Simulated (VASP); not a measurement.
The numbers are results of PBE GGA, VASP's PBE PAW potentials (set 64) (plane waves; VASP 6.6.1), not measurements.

VASP ran on this input.

### KPOINTS
```
K-points
0
Gamma
  17 17 17
0 0 0
```

### INCAR
```
ALGO  =  Normal
EDIFF  =  1E-6
ENCUT  =  400
GGA  =  PE
ISIF  =  2
ISMEAR  =  0
LASPH  =  .TRUE.
LCHARG  =  .FALSE.
LMAXMIX  =  4
LREAL  =  .FALSE.
LWAVE  =  .FALSE.
NELM  =  100
PREC  =  Accurate
SIGMA  =  0.136
SYSTEM  =  NbN
```

File POSCAR:
```
NbN
1
    0.0000000000     2.1950000000     2.1950000000
    2.1950000000     0.0000000000     2.1950000000
    2.1950000000     2.1950000000     0.0000000000
Nb N
1 1
Direct
  0.0025310000   0.0132890000  -0.0092860000
  0.4974690000   0.4867110000   0.5092860000
```

POTCAR, in this order: Nb_sv N (PBE.64 set). Program: vasp_std.

At this cut-off the stress carries a Pulay error, which pulls relaxed volumes low.

Question: What does the run give for the energy per atom (σ→0), pressure, band gap (on the k-mesh)?

Answer: 
```json
{
 "energy per atom (σ→0)": "-10.253 eV/atom",
 "band gap (on the k-mesh)": "none (metal, semimetal or under 0.01 eV)",
 "pressure": "3.52 GPa"
}
```

**OSZICAR**
```
...
DAV:   7    -0.205235088638E+02    0.12316E+00   -0.89760E-01 84517   0.941E+00    0.288E+00
DAV:   8    -0.205121011444E+02    0.11408E-01   -0.17525E-01 93656   0.408E+00    0.711E-01
DAV:   9    -0.205094997005E+02    0.26014E-02   -0.30284E-02 86726   0.148E+00    0.442E-01
DAV:  10    -0.205094806788E+02    0.19022E-04   -0.24168E-03 92065   0.624E-01    0.139E-01
DAV:  11    -0.205094077510E+02    0.72928E-04   -0.50663E-04 83302   0.225E-01    0.336E-02
DAV:  12    -0.205094038318E+02    0.39191E-05   -0.16768E-05 78134   0.458E-02    0.417E-03
DAV:  13    -0.205094039647E+02   -0.13285E-06   -0.61078E-07 50559   0.100E-02
   1 F= -.20509404E+02 E0= -.20505368E+02  d E =-.807271E-02
```

The structure is a typed NbN crystal (Fm-3m). The cell was not relaxed at this level, atoms are displaced from their ideal sites. VASP warned that the highest band is occupied, so more bands are needed.
